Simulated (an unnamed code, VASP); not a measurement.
## ZrSe2: VASP beside the unnamed code

Wanted: the spread between two codes on one cell, functional and k mesh. The cell is taken from a series of runs on this material, whose earlier steps may have relaxed, scaled, displaced or heated it; both programs get it as it stands.

Calculated with the unnamed code; plane waves, with VASP 6.6.1 beside it; LDA.

## Step 1: Starting point

The cell holds 3 atoms: 1 Zr and 2 Se. Cell: a = 3.613 Å, b = 3.586 Å, c = 30.460 Å, α = 90.0°, β = 90.0°, γ = 120.2°. Vacuum lies along c.

## Step 2: unnamed code: zone-centre phonons, LDA, pair 1

The unnamed code runs on its PAW soft_1 files.

Second derivatives magnify differences that forces hide, and they need a tight electronic threshold.

input.yaml reads:

```yaml
crystal:
  lattice:
    - [3.6130792839, 0.0, 0.0]
    - [-1.806539642, 3.0977282613, 0.0]
    - [0.0, 0.0, 30.46]
  atoms:
    - { symbol: Zr, position: [0.3324787146, 0.6649574293, 0.3282994091] }
    - { symbol: Se, position: [0.667093976, 0.334187952, 0.3833804827] }
    - { symbol: Se, position: [0.667093976, 0.334187952, 0.2732183355] }
  periodic: [true, true, false]
kpoints:
  mp_grid: { grid: [9, 9, 1] }
hamiltonian:
  xc: lda
  pseudopotentials: { kind: paw, paw: { folder: soft_1 }, xc_functional: pbe }
scf:
  occupations: { method: fixed }
output:
  eigenvalues: true
phonons:
  method: dfpt
```

On the command line:

```
$ dft run input.yaml --threads 4 --pin off --max-ram 16384MiB --backend cpu --events-out ev --progress --plain --runs-dir out
```

Numbers of over 12 decimals in the logs are rounded to 6 here.

Output:

```text
Warning: crystal.symmetry: narrowed to the stabiliser of the run's FFT grids — unitary ops 4 → 2. A phonons.method: dfpt run fills in the rows of the dynamical matrix that it does not solve by its symmetry operations, which is exact only for operations that map its FFT grids onto themselves: filled in by any other, the frequencies could depend on the order in which like atoms are typed, or, by more than the grids' own error, on where the crystal sits among the grids' points. Excluded: 2 operations. The run can therefore solve more perturbations, solve them on more k-points, or both, and cost more. [rest of the remark cut]
Engine: dft, aarch64-unknown-linux-gnu
Pseudopotentials: kind: paw
Pseudopotential: Zr, paw, valence charge 12, recommended cutoff 420 eV (normal), soft_1/Zr.paw
Pseudopotential: Se, paw, valence charge 16, recommended cutoff 420 eV (normal), soft_1/Se.paw
Functional definition: SPW92
  exchange = slater_x
  correlation = pw_c
Crystal: 3 atoms, lattice volume = 340.919 Å³
Basis set: ecut = 420 eV, 6537 PW (Γ), exchange–correlation on 60×60×432 points (8 copies of the dense FFT grid, shifted against one another)
Bands: 27, of which v1, the nominal top of the filled ones, is band 22 counted from 1 (21 counted from 0)
Symmetry: 4 space group operations
k-points: 25 of 81 (irreducible under 2 space group operations, time reversal used)
Non-local potential: Zr, projectors of the file, l = 0: 3, l = 1: 2, l = 2: 2, l = 3: 1
Non-local potential: Se, projectors of the file, l = 0: 2, l = 1: 2, l = 2: 3, l = 3: 1
PAW form: soft (Blöchl's): semilocal exchange-correlation on the pseudo side does not see the compensation charge
PAW frozen core: Zr, regenerated for the run's functional, and the local potential with it (the file was generated under x = pbe(κ = 0.804, μ = 0.219515), c = pbe(β = 0.066725))
PAW frozen core: Se, regenerated for the run's functional, and the local potential with it (the file was generated under x = pbe(κ = 0.804, μ = 0.219515), c = pbe(β = 0.066725))
PAW one-centre angular grid: Zr, 590 points (default); XC on 64 Gauss nodes
PAW one-centre angular grid: Se, 590 points (default); XC on 64 Gauss nodes
Initial density: superposition of atomic densities (neutral atoms: chi_scale 0, normalization atom)
Initial wavefunctions: pseudopotential atomic-orbital guess
Functional: x = slater, c = lda
SCF iter   1: F=—  HF=-14848.034714 eV  |F-HF|=—  |Δ(HF+E_count)|=         —  Δρ=1.77e-2  dr2=1.65e0  ethr=3.10e-3  ⟨swp⟩=7.0  Hψ=3062  notcnv=0  defer=64
preconditioner: auto → Resta (q_TF=auto, 1.940 Å⁻¹)  ε∞=1.9  [insulator: Δε(μ)=1.038 eV  Ē_g=8.374 eV  n_scr=18 (ndim 8)  ℏωp=8.0 eV  f_vac=0.761  ε∞_Penn≈1.9  vacuum switching on, ρ_ref=5.1e-3 e/Å³]
SCF iter   2: F=—  HF=-14847.524431 eV  |F-HF|=—  |Δ(HF+E_count)|=   5.10e-1  Δρ=7.27e-3  dr2=2.67e-1  ethr=3.10e-3  ⟨swp⟩=3.3  Hψ=1392  notcnv=0  defer=58
SCF iter   3: F=—  HF=-14847.488870 eV  |F-HF|=—  |Δ(HF+E_count)|=   3.56e-2  Δρ=4.59e-3  dr2=1.84e-1  ethr=6.07e-4  ⟨swp⟩=3.9  Hψ=1245  notcnv=0  defer=71
SCF iter   4: F=—  HF=-14847.459094 eV  |F-HF|=—  |Δ(HF+E_count)|=   2.98e-2  Δρ=1.60e-3  dr2=8.87e-3  ethr=4.19e-4  ⟨swp⟩=3.0  Hψ=981  notcnv=0  defer=71
SCF iter   5: F=—  HF=-14847.458518 eV  |F-HF|=—  |Δ(HF+E_count)|=   5.75e-4  Δρ=3.73e-4  dr2=3.29e-4  ethr=2.02e-5  ⟨swp⟩=3.5  Hψ=1402  notcnv=0  defer=75
SCF iter   6: F=—  HF=-14847.458572 eV  |F-HF|=—  |Δ(HF+E_count)|=   5.38e-5  Δρ=7.10e-5  dr2=2.02e-5  ethr=7.47e-7  ⟨swp⟩=3.6  Hψ=1571  notcnv=0  defer=75
SCF iter   7: F=—  HF=-14847.458568 eV  |F-HF|=—  |Δ(HF+E_count)|=   3.90e-6  Δρ=2.93e-5  dr2=2.37e-6  ethr=4.59e-8  ⟨swp⟩=3.4  Hψ=1372  notcnv=0  defer=75
SCF iter   8: F=—  HF=-14847.458642 eV  |F-HF|=—  |Δ(HF+E_count)|=   7.41e-5  Δρ=5.31e-6  dr2=8.90e-8  ethr=5.39e-9  ⟨swp⟩=3.2  Hψ=1440  notcnv=0  defer=74
SCF iter   9: F=—  HF=-14847.458642 eV  |F-HF|=—  |Δ(HF+E_count)|=   1.88e-7  Δρ=1.12e-6  dr2=5.59e-9  ethr=2.02e-10  ⟨swp⟩=4.0  Hψ=1498  notcnv=0  defer=73
SCF iter  10: F=—  HF=-14847.458642 eV  |F-HF|=—  |Δ(HF+E_count)|=   2.64e-8  Δρ=4.06e-7  dr2=9.53e-10  ethr=1.27e-11  ⟨swp⟩=3.1  Hψ=1220  notcnv=0  defer=71
SCF iter  11: F=-14847.458642 eV  HF=-14847.458642 eV  |F-HF|=4.24e-10  |Δ(HF+E_count)|=   2.78e-9  Δρ=1.28e-7  dr2=8.84e-11  ethr=1.00e-12  ⟨swp⟩=22.3  Hψ=7163  notcnv=0
SCF 1 converged in 11 iterations: F = -14847.458642 eV  dr2 = 8.84e-11
  greatest PAW one-centre occupation: 1.000 electrons in one spin orbital (limit 2), on the Se atom at site 2 (counted from 0), in its partial waves of l = 2
DFPT response loops at Γ: preconditioner auto → none (the input reference at scf.mixing.eps_inf says where Resta's filter doesn't serve); β = 0.50; Broyden in place of MSR1
SCF converged after 11 iterations
Free energy (F): -14847.458642 eV
Harris-Foulkes:  -14847.458642 eV  (|F-HF|=4.24e-10)
Internal energy: -14847.458642 eV  (E = F + TS)
E sigma→0 (E₀):  -14847.458642 eV
Fermi energy:    -6.462591 eV
--- Per-component energies (eV) ---
  E_band       = -1537.729693
  E_kinetic    = 541.412041
  E_local      = -97912.792511  (includes V_loc(G=0)·N_el)
  E_nonlocal   = -623.123683
  E_hartree    = 48653.942639
  E_xc         = -324.342140
  E_vxc        = -365.200395  (∫ρ·V_xc dr)
  E_paw        = -6950.346279  (= ΣΔE_a)
  E_vpaw       = -485.908274  (= ΣTr[D̂ρ^β])
  E_aug_tail   = -0.000785  (compensation charges beyond the density's cutoff)
  E_ewald      = 41762.986956
  E_core_change = 4.805120  (= ΣΔE_core)
  E_smearing   = -0.000000  (= −TS)
  E_closure    = 0.000000  (closes the sum)
  Σ components = -14847.458642   (vs F -14847.458642, Δ=0.00e0)
--- Band table (eV; the first three rows and the last of 25) ---
  k-point 0: bands = [... 18 lower, -7.5870, -7.0197, -6.6873, -6.6049, -4.5729, -2.6670, -2.6633, -2.6209, ... 1 higher]
  k-point 1: bands = [... 18 lower, -7.5474, -7.4586, -6.9291, -6.5154, -4.7394, -2.8401, -2.8189, -2.7332, ... 1 higher]
  k-point 2: bands = [... 18 lower, -8.2313, -7.4226, -7.2585, -6.6872, -5.2893, -2.9046, -2.8964, -2.6749, ... 1 higher]
  k-point 24: bands = [... 18 lower, -9.0405, -8.1851, -7.7987, -6.7794, -5.5395, -2.9063, -2.4674, -2.1647, ... 1 higher]
--- Phonons (Γ-DFPT): 9 representative perturbations + reference, on 25 of 81 k-points (Σ response iterations 43) ---
  ASR residual: 2.400e-4 → 0.000e0 eV/Å²; symmetrization residual: 9.431e-6 eV/Å²
  The last average, over the group as it would stand without the narrowing to the FFT grids, took up to 6.056e-6 eV/Å² of the zone centre's force constants
  ASR residual per site (eV/Å²): 2.40e-4 1.28e-4 1.34e-4
  Γ frequencies (cm⁻¹): 0.00 0.00 0.00 64.76 69.34 188.80 193.87 217.92 262.50
  non-analytic LO–TO correction: not included (Born effective charges unavailable; polar crystals: no LO–TO splitting at Γ)
```

Wall time 85 s (4 threads of Arm Neoverse V1, shared host); peak memory 1.2 GiB.

Reading the cycles: dr2 is the Hartree energy of the density residual (eV), the measure of convergence; HF is the Harris–Foulkes estimate of the energy, which meets the free energy F at convergence.

[end of part 1 of 3]

[Lines on the potential files, build, host, timing and source positions are cut from VASP's logs without a mark.]

[Logs are printed without paths, hosts, clocks, repeated set-up lines and the standing remarks that a program may print on its own settings, such as how far it seeks lower states.]

[Hosts, paths, dates, database ids (printed as entryN), source tags and the programs' standing remarks are cut or masked in the printed files.]

[VASP runs that did not converge can be left out without a line of their own.]
